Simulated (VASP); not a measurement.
# LaSb (Fm-3m) in VASP: notebook

Runs on LaSb. Level: LDA. Tasks: single point, relaxation of cell and atoms.

Program: VASP 6.6.1. These are calculated values, not measurements. Logs are shortened: lines on timing, memory, paths and dates and some standing lists are left out, and cuts for length are marked.

## Step 1: The cell of the first run

Symmetry: Fm-3m, No. 225, cubic system. Conventional cell: a = 6.403 Å, b = 6.403 Å, c = 6.403 Å, α = 90.00°, β = 90.00°, γ = 90.00°. La (site symmetry m-3m) has 6 Sb at 3.20 Å within 4.2 Å. Sb (site symmetry m-3m) has 6 La at 3.20 Å within 4.2 Å.

## Step 2: Single point, LDA

INCAR reads:

```
ALGO = Normal
EDIFF = 1E-6
ENCUT = 500
GGA = CA
GGA_COMPAT = False
ISIF = 2
ISMEAR = -1
LASPH = True
LCHARG = False
LMAXMIX = 6
LREAL = False
LWAVE = False
NBANDS = 15
NELM = 200
PREC = Accurate
SIGMA = 0.05
```

KPOINTS reads:

```
k-points
0
Gamma
  6 6 6
```

POSCAR reads:

```
LaSb
1.0
    0.0000000000      3.2015423147      3.2015423147
    3.2015423147      0.0000000000      3.2015423147
    3.2015423147      3.2015423147      0.0000000000
La Sb
1 1
Direct
    0.0000000000      0.0000000000      0.0000000000
    0.5000000000      0.5000000000      0.5000000000
```

Potentials or basis: VASP PAW LDA potentials, release 64 (La, Sb).

Started as:

```
cat potpaw_LDA.64/La/POTCAR potpaw_LDA.64/Sb/POTCAR > POTCAR
mpirun -np 1 vasp_std > vasp.out
```

OUTCAR:

```text
EDIFF = 1E-6
   ENCUT = 500
   GGA = CA
   ISIF = 2
   ISMEAR = -1
   LASPH = True
   LREAL = False
   NELM = 200
   PREC = Accurate

 ion  position               nearest neighbor table
   1  0.000  0.000  0.000-   2 3.20   2 3.20   2 3.20   2 3.20   2 3.20   2 3.20
   2  0.500  0.500  0.500-   1 3.20   1 3.20   1 3.20   1 3.20   1 3.20   1 3.20

  LATTYP: Found a face centered cubic cell.
 ALAT       =     6.4030846294

  Lattice vectors:

 A1 = (   0.0000000000,   3.2015423147,   3.2015423147)
 A2 = (   3.2015423147,   0.0000000000,   3.2015423147)
 A3 = (   3.2015423147,   3.2015423147,   0.0000000000)

Analysis of symmetry for initial positions (statically):
=====================================================================
 Subroutine PRICEL returns:
 Original cell was already a primitive cell.

 Routine SETGRP: Setting up the symmetry group for a
 face centered cubic supercell.

 Subroutine GETGRP returns: Found 48 space group operations
 (whereof 48 operations were pure point group operations)
 out of a pool of 48 trial point group operations.

The static configuration has the point symmetry O_h .

Analysis of symmetry for dynamics (positions and initial velocities):
=====================================================================
 Subroutine PRICEL returns:
 Original cell was already a primitive cell.

 Routine SETGRP: Setting up the symmetry group for a
 face centered cubic supercell.

 Subroutine GETGRP returns: Found 48 space group operations
 (whereof 48 operations were pure point group operations)
 out of a pool of 48 trial point group operations.

The dynamic configuration has the point symmetry O_h .

 Subroutine INISYM returns: Found 48 space group operations
 (whereof 48 operations are pure point group operations),
 and found     1 'primitive' translations

----------------------------------------------------------------------------------------

                                     Primitive cell

  volume of cell :      65.6308

  direct lattice vectors                    reciprocal lattice vectors
     0.000000000  3.201542315  3.201542315    -0.156174728  0.156174728  0.156174728
     3.201542315  0.000000000  3.201542315     0.156174728 -0.156174728  0.156174728
     3.201542315  3.201542315  0.000000000     0.156174728  0.156174728 -0.156174728

  length of vectors
     4.527664562  4.527664562  4.527664562     0.270502564  0.270502564  0.270502564

  position of ions in fractional coordinates (direct lattice)
     0.000000000  0.000000000  0.000000000
     0.500000000  0.500000000  0.500000000

  ion indices of the primitive-cell ions
   primitive index   ion index
                 1           1
                 2           2

----------------------------------------------------------------------------------------

 KPOINTS: k-points

Automatic generation of k-mesh.
 Grid dimensions read from file:
 generate k-points for:    6    6    6

 Generating k-lattice:

  Cartesian coordinates                     Fractional coordinates (reciprocal lattice)
    -0.026029121  0.026029121  0.026029121     0.166666667  0.000000000  0.000000000
     0.026029121 -0.026029121  0.026029121     0.000000000  0.166666667  0.000000000
     0.026029121  0.026029121 -0.026029121     0.000000000  0.000000000  0.166666667

  Length of vectors
     0.045083761  0.045083761  0.045083761

  Shift w.r.t. Gamma in fractional coordinates (k-lattice)
     0.000000000  0.000000000  0.000000000

 Subroutine IBZKPT returns following result:
 ===========================================

 Found     16 irreducible k-points:

 Following reciprocal coordinates:
            Coordinates               Weight
  0.000000  0.000000  0.000000      1.000000
  0.166667  0.000000  0.000000      8.000000
  0.333333  0.000000  0.000000      8.000000
  0.500000  0.000000  0.000000      4.000000
  0.166667  0.166667  0.000000      6.000000
  0.333333  0.166667  0.000000     24.000000
[... 8 lines left out ...]
 -0.333333  0.333333  0.166667     24.000000
 -0.333333  0.500000  0.166667     12.000000
   k-points           NKPTS =     16   k-points in BZ     NKDIM =     16   number of bands    NBANDS=     15
   number of dos      NEDOS =    301   number of ions     NIONS =      2
   total plane-waves  NPLWV =  46656
   dimension x,y,z NGX =    36 NGY =   36 NGZ =   36
   dimension x,y,z NGXF=    72 NGYF=   72 NGZF=   72
   ions per type =               1   1
   NGX,Y,Z   is equivalent  to a cutoff of  13.22, 13.22, 13.22 a.u.
   NGXF,Y,Z  is equivalent  to a cutoff of  26.44, 26.44, 26.44 a.u.
 SYSTEM =  unknown system
   PREC   = accura    normal or accurate (medium, high low for compatibility)
   ISTART =      0    job   : 0-new  1-cont  2-samecut
   ICHARG =      2    charge: 1-file 2-atom 10-const
   ISPIN  =      1    spin polarized calculation?
   LNONCOLLINEAR =      F non collinear calculations
   LSORBIT =      F    spin-orbit coupling
   LASPH  =      T    aspherical Exc in radial PAW
   ENCUT  =  500.0 eV  36.75 Ry    6.06 a.u.   8.25  8.25  8.25*2*pi/ulx,y,z
   NELM   =    200;   NELMIN=  2; NELMDL= -5     # of ELM steps
   EDIFF  = 0.1E-05   stopping-criterion for ELM
   LREAL  =      F    real-space projection
   EDIFFG = 0.1E-04   stopping-criterion for IOM
   NSW    =      0    number of steps for IOM
   IBRION =     -1    ionic relax: 0-MD 1-quasi-New 2-CG
   NFREE  =      0    steps in history (QN), initial steepest desc. (CG)
   ISIF   =      2    stress and relaxation
   ISYM   =      2    0-nonsym 1-usesym 2-fastsym
   POTIM  = 0.5000    time-step for ionic-motion
   TEBEG  =    0.0;   TEEND  =   0.0 temperature during run
   PSTRESS=    0.0 pullay stress
   NELECT =      16.0000    total number of electrons
   NUPDOWN=      -1.0000    fix difference up-down
   EMIN   =  10.00;   EMAX   =-10.00  energy-range for DOS
   EFERMI =   0.00;   METHOD = LEGACY
   ISMEAR =    -1;   SIGMA  =   0.05  broadening in eV -4-tet -1-fermi 0-gaus
   EFERMI_NEDOS =   21; number of points for ismear=-14 and -15
   IALGO  =     38    algorithm
   IMIX   =      4    mixing-type and parameters
     AMIX     =   0.40;   BMIX     =  1.00
     AMIX_MAG =   1.60;   BMIX_MAG =  1.00
  volume/ion in A,a.u.               =      32.82       221.45
  Fermi-wavevector in a.u.,A,eV,Ry     =   1.022694  1.932611 14.230366  1.045902
  Thomas-Fermi vector in A             =   2.156387
   LORBIT       =      0    0 simple, 1 ext, 2 COOP (PROOUT), +10 PAW based schemes
   GGA     = CA    functional components
   LHFCALC =     F    Hartree Fock is set to
   AEXX    =    0.0000 exact exchange contribution
   IVDW    =     0    specifies the selected vdW correction
   LEPSILON=     F    determine dielectric tensor
   LRPA    =     F    only Hartree local field effects (RPA)
 non-spin polarized calculation
  energy-cutoff  :      500.00
  volume of cell :       65.63
 maximum number of plane-waves:      1687
 NGX is ok and might be reduce to    36
   NGX = 17   NGY = 17   NGZ = 17

 number of electron      16.0000000 magnetization

 Free energy of the ion-electron system (eV)
  ---------------------------------------------------
  ext. energy  EPLUGINS =         0.00000000
  ---------------------------------------------------
  free energy    TOTEN  =       -12.90381493 eV

  energy without entropy =      -12.89848261  energy(sigma->0) =      -12.90114877

 E-fermi :   6.8181     XC(G=0):  -9.7769

 val. band max:        6.7287743133   @ k =   0.1667   0.1667   0.0000
 cond. band min:       6.8410274330   @ k =   0.3333   0.3333   0.0000
 fundamental gap:      0.1122531197
 Fermi energy:         6.8180788447

 k-point     1 :       0.0000    0.0000    0.0000
  band No.  band energies     occupation
      1     -25.3390      2.00000
      2      -9.0067      2.00000
      3      -9.0067      2.00000
      4      -9.0067      2.00000
      5      -2.1426      2.00000
      6       7.1349      0.00353
      7       7.1349      0.00353
      8       7.1349      0.00353
      9       8.1671      0.00000
     10       8.1671      0.00000
     11       8.1671      0.00000
     12       8.8439      0.00000
     13       8.9671      0.00000
     14       8.9671      0.00000
     15       9.2585      0.00000

 k-point     2 :       0.1667    0.0000    0.0000
  band No.  band energies     occupation
      1     -25.3332      2.00000
      2      -9.1188      2.00000
      3      -9.0102      2.00000
      4      -9.0102      2.00000
      5      -1.8241      2.00000
      6       5.9027      2.00000
      7       6.3791      1.99969
      8       6.3791      1.99969
      9       8.2376      0.00000
     10       8.4601      0.00000
     11       8.4601      0.00000
     12       9.0634      0.00000
     13       9.1087      0.00000
     14       9.1087      0.00000
     15       9.2615      0.00000

 k-point     3 :       0.3333    0.0000    0.0000
  band No.  band energies     occupation
      1     -25.3215      2.00000
      2      -9.3269      2.00000
      3      -9.0172      2.00000
      4      -9.0172      2.00000
      5      -1.1133      2.00000
      6       4.3036      2.00000
      7       5.5272      2.00000
      8       5.5272      2.00000
      9       8.4752      0.00000
     10       8.8670      0.00000
     11       8.8670      0.00000
     12       9.1575      0.00000
     13       9.1575      0.00000
     14       9.2009      0.00000
     15       9.2677      0.00000
[... 199 lines left out ...]
 k-point    15 :      -0.3333    0.3333    0.1667
  band No.  band energies     occupation
      1     -25.3092      2.00000
      2      -9.2969      2.00000
      3      -9.1673      2.00000
      4      -9.0864      2.00000
      5      -1.1006      2.00000
      6       4.5869      2.00000
      7       5.4873      2.00000
      8       5.5811      2.00000
      9       8.6324      0.00000
     10       8.6726      0.00000
     11       9.0395      0.00000
     12       9.0921      0.00000
     13       9.1544      0.00000
     14       9.2164      0.00000
     15       9.2444      0.00000

 k-point    16 :      -0.3333    0.5000    0.1667
  band No.  band energies     occupation
      1     -25.3070      2.00000
      2      -9.2590      2.00000
      3      -9.1699      2.00000
      4      -9.1422      2.00000
      5      -1.3170      2.00000
      6       5.4452      2.00000
      7       5.4756      2.00000
      8       5.7355      2.00000
      9       8.0421      0.00000
     10       8.9083      0.00000
     11       9.0663      0.00000
     12       9.0985      0.00000
     13       9.1352      0.00000
     14       9.2140      0.00000
     15       9.2805      0.00000

------------------------ aborting loop because EDIFF is reached ----------------------------------------

  FORCE on cell =-STRESS in cart. coord.  units (eV):
  Direction    XX          YY          ZZ          XY          YZ          ZX
  --------------------------------------------------------------------------------------
  -------------------------------------------------------------------------------------
  Total        0.0203319      0.0203319      0.0203319      0.0000000     -0.0000000      0.0000000
  in kB        0.4963413      0.4963413      0.4963413      0.0000000     -0.0000000      0.0000000
  external PRESSURE =       0.4963413 kB  Pullay stress =       0.0000000 kB

 VOLUME and BASIS-vectors are now :
 -----------------------------------------------------------------------------
  energy-cutoff  :      500.00
  volume of cell :       65.63
      direct lattice vectors                 reciprocal lattice vectors
     0.000000000  3.201542315  3.201542315    -0.156174728  0.156174728  0.156174728
     3.201542315  0.000000000  3.201542315     0.156174728 -0.156174728  0.156174728
     3.201542315  3.201542315  0.000000000     0.156174728  0.156174728 -0.156174728

 POSITION                                       TOTAL-FORCE (eV/Angst)
 -----------------------------------------------------------------------------------
      0.00000      0.00000      0.00000        -0.000000     -0.000000     -0.000000
      3.20154      3.20154      3.20154         0.000000      0.000000      0.000000
 -----------------------------------------------------------------------------------
    total drift:                                0.000000      0.000000      0.000000

  FREE ENERGIE OF THE ION-ELECTRON SYSTEM (eV)
  ---------------------------------------------------
  free  energy   TOTEN  =       -12.9038149312 eV

  energy  without entropy=      -12.8984826052  energy(sigma->0) =      -12.90114877
```

Run time: 11 s. Hardware: 1 thread of AMD EPYC 9R45 (Zen 5), shared host; peak memory 0.15 GiB.

What came out:

```yaml
Free_energy: -12.9038 eV
Pressure: 0.0 GPa
Band_gap_on_the_k_mesh: zero (bands 8 and 9 overlap by 0.45 eV)
```

Caveat: spin-orbit coupling is left out, which moves the levels of the heavy elements.

## Step 3: Relaxation of cell and atoms, LDA

This run uses another cell than the first one, of 34.49 Å³/atom.

INCAR reads:

```
SYSTEM = LaSb
PREC = Accurate ; ENCUT = 500
EDIFF = 1E-7 ; ISMEAR = -1
SIGMA = 0.05 ; LREAL = .FALSE.
LASPH = .TRUE. ; NELM = 200
ALGO = Normal ; ISIF = 3
LWAVE = .FALSE. ; LCHARG = .FALSE.
GGA = CA ; IBRION = 2
NSW = 80 ; EDIFFG = -0.02
GGA_COMPAT = .FALSE. ; NELMIN = 4
LMAXMIX = 6
```

KPOINTS reads:

```
regular mesh
0
G
  6 6 6
  0 0 0
```

POSCAR reads:

```
LaSb
1.0
    0.0000000000      3.2550000000      3.2550000000
    3.2550000000      0.0000000000      3.2550000000
    3.2550000000      3.2550000000      0.0000000000
La Sb
1 1
Direct
    0.0000000000      0.0000000000      0.0000000000
    0.5000000000      0.5000000000      0.5000000000
```

Potentials or basis: VASP PAW LDA potentials, release 64 (La, Sb).

Started as:

```
cat potpaw_LDA.64/La/POTCAR potpaw_LDA.64/Sb/POTCAR > POTCAR
mpirun -np 1 vasp_std > vasp.out
```

It took 27 s on 1 thread of AMD EPYC 9R45 (Zen 5), shared host; peak memory 0.16 GiB.

Results (log left out):

```
Free energy                           : -12.9040 eV
Relaxed volume                        : 32.85 Å³/atom
Relaxed cell                          : a = 4.529 Å, b = 4.529 Å, c = 4.529 Å, α = 60.00°, β = 60.00°, γ = 60.00°
Space group after relaxing (to 0.1 Å) : Fm-3m (No. 225)
Energy gained by relaxing             : 14.3 meV/atom
Ionic steps                           : 3
Pressure after relaxing               : 0.0 GPa
Band gap on the k mesh                : zero (bands 8 and 9 overlap by 0.45 eV)
```

Step by step:
```csv
step,energy change (eV),largest force (eV/Å),pressure (GPa),volume (Å³)
1,0.0000,0.0000,-2.67,68.97
2,-0.0127,0.0000,2.28,63.39
3,-0.0285,0.0000,-0.01,65.69
```

Final structure:
```xyz
2
Lattice="0.0000 3.2026 3.2026 3.2026 0.0000 3.2026 3.2026 3.2026 0.0000" Properties=species:S:1:pos:R:3 pbc="T T T"
La    0.0000    0.0000    0.0000
Sb    3.2026    3.2026    3.2026
```

Levels at points of the mesh, in eV from the Fermi level:
```tsv
k point	band 5	band 6	band 7	band 8	band 9	band 10	band 11	band 12
(0.00, 0.00, 0.00)	-8.96	0.32	0.32	0.32	1.35	1.35	1.35	2.02
(0.50, 0.00, 0.00)	-7.51	-3.23	-1.60	-1.60	1.91	2.14	2.14	2.35
(0.50, 0.50, 0.00)	-8.38	-1.34	-0.25	-0.13	-0.13	2.21	2.24	2.29
```

Caveat: spin-orbit coupling is left out, which moves the levels of the heavy elements.
